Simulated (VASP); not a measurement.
# CaCd3 (P4/mmm) in VASP: single point with r2SCAN

Aim: the single point of CaCd3 with r2SCAN.

All numbers are computed with VASP 6.6.1; they aren't measurements. Logs are shortened: lines on timing, memory, paths and dates and some standing lists are left out, and cuts for length are marked.

## (1) The cell of the first run

The structure is tetragonal, space group P4/mmm (No. 123). The conventional cell has a = 4.509 Å, b = 4.509 Å, c = 4.398 Å, α = 90.00°, β = 90.00°, γ = 90.00°. Cd (site symmetry mmm) has 8 Cd at 3.15 to 3.19 Å and 4 Ca at 3.15 Å within 4.1 Å. Within 4.1 Å of Cd (site symmetry 4/mmm) lie 8 Cd at 3.15 Å and 4 Ca at 3.19 Å. Within 4.1 Å of Ca (site symmetry 4/mmm) lie 12 Cd at 3.15 to 3.19 Å.

## (2) Single point, r2SCAN

Contents of POSCAR:

```
CaCd3
1.0
    4.5088620000      0.0000000000      0.0000000000
    0.0000000000      4.5088620000      0.0000000000
    0.0000000000      0.0000000000      4.3984660000
Cd Ca
3 1
Direct
    0.0000000000      0.5000000000      0.5000000000
    0.5000000000      0.0000000000      0.5000000000
    0.5000000000      0.5000000000      0.0000000000
    0.0000000000      0.0000000000      0.0000000000
```

Contents of INCAR.step1:

```
SYSTEM = CaCd3
  PREC = Accurate
  ENCUT = 520
  ISMEAR = 0
  SIGMA = 0.0107
  LREAL = .FALSE.
  LASPH = .TRUE.
  NELM = 80
  NBANDS = 31
  GGA = PE
  ALGO = Normal
  EDIFF = 1E-4
  LWAVE = .TRUE.
  LCHARG = .FALSE.
```

Contents of INCAR.step2:

```
SYSTEM = CaCd3
  PREC = Accurate
  ENCUT = 520
  EDIFF = 1E-6
  ISMEAR = 0
  SIGMA = 0.0107
  LREAL = .FALSE.
  LASPH = .TRUE.
  NELM = 80
  ALGO = Normal
  ISIF = 2
  LWAVE = .FALSE.
  LCHARG = .TRUE.
  METAGGA = R2SCAN
  LMIXTAU = .TRUE.
  LELF = .TRUE.
  LVHAR = .TRUE.
  NBANDS = 31
  ISTART = 1
```

Contents of KPOINTS:

```
Automatic mesh
0
G
  6 6 6
  0 0 0
```

Potentials or basis: VASP PAW PBE potentials, release 64 (Cd, Ca_sv).

On the command line:

```console
cat potpaw_PBE.64/Cd/POTCAR potpaw_PBE.64/Ca_sv/POTCAR > POTCAR
cp INCAR.step1 INCAR
mpirun -np 1 vasp_std > vasp.out
cp INCAR.step2 INCAR
mpirun -np 1 vasp_std > vasp.out
```

OUTCAR:

```text
SYSTEM = CaCd3
   PREC = Accurate
   ENCUT = 520
   EDIFF = 1E-6
   ISMEAR = 0
   LREAL = .FALSE.
   LASPH = .TRUE.
   NELM = 80
   ISIF = 2
   METAGGA = R2SCAN
   ISTART = 1

 ion  position               nearest neighbor table
   1  0.000  0.500  0.500-   3 3.15   4 3.15   3 3.15   4 3.15   4 3.15   4 3.15   3 3.15   3 3.15
                             2 3.19   2 3.19   2 3.19   2 3.19
   2  0.500  0.000  0.500-   3 3.15   4 3.15   3 3.15   4 3.15   3 3.15   3 3.15   4 3.15   4 3.15
                             1 3.19   1 3.19   1 3.19   1 3.19
   3  0.500  0.500  0.000-   1 3.15   2 3.15   1 3.15   2 3.15   2 3.15   2 3.15   1 3.15   1 3.15
                             4 3.19   4 3.19   4 3.19   4 3.19
   4  0.000  0.000  0.000-   1 3.15   2 3.15   1 3.15   2 3.15   1 3.15   1 3.15   2 3.15   2 3.15
                             3 3.19   3 3.19   3 3.19   3 3.19

  LATTYP: Found a simple tetragonal cell.
 ALAT       =     4.5088620000
 C/A-ratio  =     0.9755157732

  Lattice vectors:

 A1 = (   4.5088620000,   0.0000000000,   0.0000000000)
 A2 = (   0.0000000000,   4.5088620000,   0.0000000000)
 A3 = (   0.0000000000,   0.0000000000,   4.3984660000)

Analysis of symmetry for initial positions (statically):
=====================================================================
 Subroutine PRICEL returns:
 Original cell was already a primitive cell.

 Routine SETGRP: Setting up the symmetry group for a
 simple tetragonal supercell.

 Subroutine GETGRP returns: Found 16 space group operations
 (whereof 16 operations were pure point group operations)
 out of a pool of 16 trial point group operations.

The static configuration has the point symmetry D_4h.

Analysis of symmetry for dynamics (positions and initial velocities):
=====================================================================
 Subroutine PRICEL returns:
 Original cell was already a primitive cell.

 Routine SETGRP: Setting up the symmetry group for a
 simple tetragonal supercell.

 Subroutine GETGRP returns: Found 16 space group operations
 (whereof 16 operations were pure point group operations)
 out of a pool of 16 trial point group operations.

The dynamic configuration has the point symmetry D_4h.

 Subroutine INISYM returns: Found 16 space group operations
 (whereof 16 operations are pure point group operations),
 and found     1 'primitive' translations

----------------------------------------------------------------------------------------

                                     Primitive cell

  volume of cell :      89.4201

  direct lattice vectors                    reciprocal lattice vectors
     4.508862000  0.000000000  0.000000000     0.221785453  0.000000000  0.000000000
     0.000000000  4.508862000  0.000000000     0.000000000  0.221785453  0.000000000
     0.000000000  0.000000000  4.398466000     0.000000000  0.000000000  0.227351990

  length of vectors
     4.508862000  4.508862000  4.398466000     0.221785453  0.221785453  0.227351990

  position of ions in fractional coordinates (direct lattice)
     0.000000000  0.500000000  0.500000000
     0.500000000  0.000000000  0.500000000
     0.500000000  0.500000000  0.000000000
     0.000000000  0.000000000  0.000000000

  ion indices of the primitive-cell ions
   primitive index   ion index
                 1           1
                 2           2
                 3           3
                 4           4

----------------------------------------------------------------------------------------

 KPOINTS: Automatic mesh

Automatic generation of k-mesh.
 Grid dimensions read from file:
 generate k-points for:    6    6    6

 Generating k-lattice:

  Cartesian coordinates                     Fractional coordinates (reciprocal lattice)
     0.036964242  0.000000000  0.000000000     0.166666667  0.000000000  0.000000000
     0.000000000  0.036964242  0.000000000     0.000000000  0.166666667  0.000000000
     0.000000000  0.000000000  0.037891998     0.000000000  0.000000000  0.166666667

  Length of vectors
     0.036964242  0.036964242  0.037891998

  Shift w.r.t. Gamma in fractional coordinates (k-lattice)
     0.000000000  0.000000000  0.000000000

 Subroutine IBZKPT returns following result:
 ===========================================

 Found     40 irreducible k-points:

 Following reciprocal coordinates:
            Coordinates               Weight
  0.000000  0.000000  0.000000      1.000000
  0.166667  0.000000  0.000000      4.000000
  0.333333  0.000000  0.000000      4.000000
  0.500000  0.000000  0.000000      2.000000
  0.166667  0.166667  0.000000      4.000000
  0.333333  0.166667  0.000000      8.000000
[... 16 lines left out ...]
  0.333333  0.000000  0.333333      8.000000
  0.500000  0.000000  0.333333      4.000000
 [... further k-points ...]
   k-points           NKPTS =     40   k-points in BZ     NKDIM =     40   number of bands    NBANDS=     31
   number of dos      NEDOS =    301   number of ions     NIONS =      4
   total plane-waves  NPLWV =  46656
   dimension x,y,z NGX =    36 NGY =   36 NGZ =   36
   dimension x,y,z NGXF=    72 NGYF=   72 NGZF=   72
   ions per type =               3   1
   NGX,Y,Z   is equivalent  to a cutoff of  13.27, 13.27, 13.61 a.u.
   NGXF,Y,Z  is equivalent  to a cutoff of  26.55, 26.55, 27.21 a.u.
 SYSTEM =  CaCd3
   PREC   = accura    normal or accurate (medium, high low for compatibility)
   ISTART =      1    job   : 0-new  1-cont  2-samecut
   ICHARG =      0    charge: 1-file 2-atom 10-const
   ISPIN  =      1    spin polarized calculation?
   LNONCOLLINEAR =      F non collinear calculations
   LSORBIT =      F    spin-orbit coupling
   LASPH  =      T    aspherical Exc in radial PAW
   ENCUT  =  520.0 eV  38.22 Ry    6.18 a.u.   8.38  8.38  8.18*2*pi/ulx,y,z
   NELM   =     80;   NELMIN=  2; NELMDL=  0     # of ELM steps
   EDIFF  = 0.1E-05   stopping-criterion for ELM
   LREAL  =      F    real-space projection
   EDIFFG = 0.1E-04   stopping-criterion for IOM
   NSW    =      0    number of steps for IOM
   IBRION =     -1    ionic relax: 0-MD 1-quasi-New 2-CG
   NFREE  =      0    steps in history (QN), initial steepest desc. (CG)
   ISIF   =      2    stress and relaxation
   ISYM   =      2    0-nonsym 1-usesym 2-fastsym
   POTIM  = 0.5000    time-step for ionic-motion
   TEBEG  =    0.0;   TEEND  =   0.0 temperature during run
   PSTRESS=    0.0 pullay stress
   NELECT =      46.0000    total number of electrons
   NUPDOWN=      -1.0000    fix difference up-down
   EMIN   =  10.00;   EMAX   =-10.00  energy-range for DOS
   EFERMI =   0.00;   METHOD = LEGACY
   ISMEAR =     0;   SIGMA  =   0.01  broadening in eV -4-tet -1-fermi 0-gaus
   EFERMI_NEDOS =   21; number of points for ismear=-14 and -15
   IALGO  =     38    algorithm
   IMIX   =      4    mixing-type and parameters
     AMIX     =   0.40;   BMIX     =  1.00
     AMIX_MAG =   1.60;   BMIX_MAG =  1.00
  volume/ion in A,a.u.               =      22.36       150.86
  Fermi-wavevector in a.u.,A,eV,Ry     =   1.311744  2.478837 23.411166  1.720672
  Thomas-Fermi vector in A             =   2.442184
   LORBIT       =      0    0 simple, 1 ext, 2 COOP (PROOUT), +10 PAW based schemes
   METAGGA = R2SCAN    functional components
   LHFCALC =     F    Hartree Fock is set to
   AEXX    =    0.0000 exact exchange contribution
   IVDW    =     0    specifies the selected vdW correction
   LEPSILON=     F    determine dielectric tensor
   LRPA    =     F    only Hartree local field effects (RPA)
 non-spin polarized calculation
 Gauss-broadening in eV      SIGMA  =   0.01
  energy-cutoff  :      520.00
  volume of cell :       89.42
 maximum number of plane-waves:      2441
 NGX is ok and might be reduce to    36
   NGX = 17   NGY = 17   NGZ = 17

 number of electron      46.0000013 magnetization

 Free energy of the ion-electron system (eV)
  ---------------------------------------------------
  ext. energy  EPLUGINS =         0.00000000
  ---------------------------------------------------
  free energy    TOTEN  =       -68.13907116 eV

  energy without entropy =      -68.13893766  energy(sigma->0) =      -68.13900441

 E-fermi :   3.1261     XC(G=0): -11.3975

 val. band max:        3.1161721416   @ k =   0.3333   0.3333   0.3333
 cond. band min:       3.1551065336   @ k =   0.3333   0.3333   0.3333
 fundamental gap:      0.0389343920
 Fermi energy:         3.1260944872

 k-point     1 :       0.0000    0.0000    0.0000
  band No.  band energies     occupation
      1     -39.5281      2.00000
      2     -19.7198      2.00000
      3     -19.7198      2.00000
      4     -19.7140      2.00000
      5      -6.6818      2.00000
      6      -6.6530      2.00000
[... 23 lines left out ...]
     30       9.4154      0.00000
     31       9.4730      0.00000

 k-point     2 :       0.1667    0.0000    0.0000
  band No.  band energies     occupation
      1     -39.5278      2.00000
      2     -19.7280      2.00000
      3     -19.7201      2.00000
      4     -19.7145      2.00000
      5      -6.6301      2.00000
      6      -6.6191      2.00000
[... 23 lines left out ...]
     30       9.0690      0.00000
     31       9.9727      0.00000

 k-point     3 :       0.3333    0.0000    0.0000
  band No.  band energies     occupation
      1     -39.5273      2.00000
      2     -19.7443      2.00000
      3     -19.7208      2.00000
      4     -19.7154      2.00000
      5      -6.5783      2.00000
      6      -6.4772      2.00000
[... 23 lines left out ...]
     30       8.8888      0.00000
     31       9.7285      0.00000

 k-point     4 :       0.5000    0.0000    0.0000
  band No.  band energies     occupation
      1     -39.5270      2.00000
      2     -19.7524      2.00000
      3     -19.7211      2.00000
      4     -19.7159      2.00000
      5      -6.5481      2.00000
      6      -6.4168      2.00000
[... 23 lines left out ...]
     30       8.1924      0.00000
     31       9.2665      0.00000

 k-point     5 :       0.1667    0.1667    0.0000
  band No.  band energies     occupation
      1     -39.5276      2.00000
      2     -19.7291      2.00000
      3     -19.7266      2.00000
      4     -19.7149      2.00000
      5      -6.5859      2.00000
      6      -6.5798      2.00000
[... 23 lines left out ...]
     30       8.9910      0.00000
     31       9.5668      0.00000
[... 542 lines left out ...]
     30       8.8004      0.00000
     31       9.8750      0.00000

 k-point    22 :       0.1667    0.0000    0.3333
  band No.  band energies     occupation
      1     -39.5268      2.00000
      2     -19.7433      2.00000
      3     -19.7272      2.00000
      4     -19.7211      2.00000
      5      -6.5065      2.00000
      6      -6.4628      2.00000
[... 23 lines left out ...]
     30       8.4862      0.00000
     31       9.6998      0.00000

 k-point    23 :       0.3333    0.0000    0.3333
  band No.  band energies     occupation
      1     -39.5264      2.00000
      2     -19.7422      2.00000
      3     -19.7391      2.00000
      4     -19.7215      2.00000
      5      -6.4274      2.00000
      6      -6.4138      2.00000
[... 23 lines left out ...]
     30       8.6668      0.00000
     31       9.0942      0.00000

 k-point    24 :       0.5000    0.0000    0.3333
  band No.  band energies     occupation
      1     -39.5262      2.00000
      2     -19.7469      2.00000
      3     -19.7398      2.00000
      4     -19.7218      2.00000
      5      -6.3577      2.00000
      6      -6.3307      2.00000
[... 23 lines left out ...]
     30       8.3239      0.00000
     31       9.6471      0.00000

 [... further k-points ...]

------------------------ aborting loop because EDIFF is reached ----------------------------------------

  FORCE on cell =-STRESS in cart. coord.  units (eV):
  Direction    XX          YY          ZZ          XY          YZ          ZX
  --------------------------------------------------------------------------------------
  -------------------------------------------------------------------------------------
  Total        2.7271064      2.7271064      3.5489888      0.0000000      0.0000000      0.0000000
  in kB       48.8627097     48.8627097     63.5887196      0.0000000      0.0000000      0.0000000
  external PRESSURE =      53.7713796 kB  Pullay stress =       0.0000000 kB

 VOLUME and BASIS-vectors are now :
 -----------------------------------------------------------------------------
  energy-cutoff  :      520.00
  volume of cell :       89.42
      direct lattice vectors                 reciprocal lattice vectors
     4.508862000  0.000000000  0.000000000     0.221785453  0.000000000  0.000000000
     0.000000000  4.508862000  0.000000000     0.000000000  0.221785453  0.000000000
     0.000000000  0.000000000  4.398466000     0.000000000  0.000000000  0.227351990

 POSITION                                       TOTAL-FORCE (eV/Angst)
 -----------------------------------------------------------------------------------
      0.00000      2.25443      2.19923         0.000000      0.000000      0.000000
      2.25443      0.00000      2.19923         0.000000      0.000000      0.000000
      2.25443      2.25443      0.00000         0.000000      0.000000      0.000000
      0.00000      0.00000      0.00000         0.000000      0.000000      0.000000
 -----------------------------------------------------------------------------------
    total drift:                                0.000000      0.000000      0.000000

  FREE ENERGIE OF THE ION-ELECTRON SYSTEM (eV)
  ---------------------------------------------------
  free  energy   TOTEN  =       -68.1390711595 eV

  energy  without entropy=      -68.1389376636  energy(sigma->0) =      -68.13900441
```

It took 8 min on 1 thread of Intel Xeon 8259CL, shared host; peak memory 0.28 GiB.

What came out:

```yaml
Free_energy: -68.1391 eV
Pressure: 5.4 GPa
Band_gap_on_the_k_mesh: zero (bands 23 and 24 overlap by 2.18 eV)
```

Levels at points of the mesh, in eV from the Fermi level:
```tsv
k point	band 20	band 21	band 22	band 23	band 24	band 25	band 26	band 27
(0.00, 0.00, 0.00)	-8.18	-0.17	-0.06	-0.06	0.11	0.28	4.08	4.16
(0.50, 0.00, 0.00)	-6.22	-5.57	0.53	0.78	1.00	2.18	3.53	3.79
(0.50, 0.50, 0.00)	-4.81	-3.64	-3.64	-2.42	1.92	1.92	4.10	4.20
(0.00, 0.00, 0.50)	-6.10	-5.48	0.56	0.56	0.93	2.01	3.64	3.64
(0.50, 0.00, 0.50)	-4.73	-3.52	-3.49	-2.39	1.71	1.83	3.79	4.28
(0.50, 0.50, 0.50)	-2.25	-2.25	-2.17	-2.11	-1.30	-1.30	-1.24	4.38
```

Caveat: the cell stands under pressure; the PAW data sets were made with another functional, which shifts forces and pressure a little.

The gap in the log of VASP goes by the Fermi energy; the results here count the filled bands.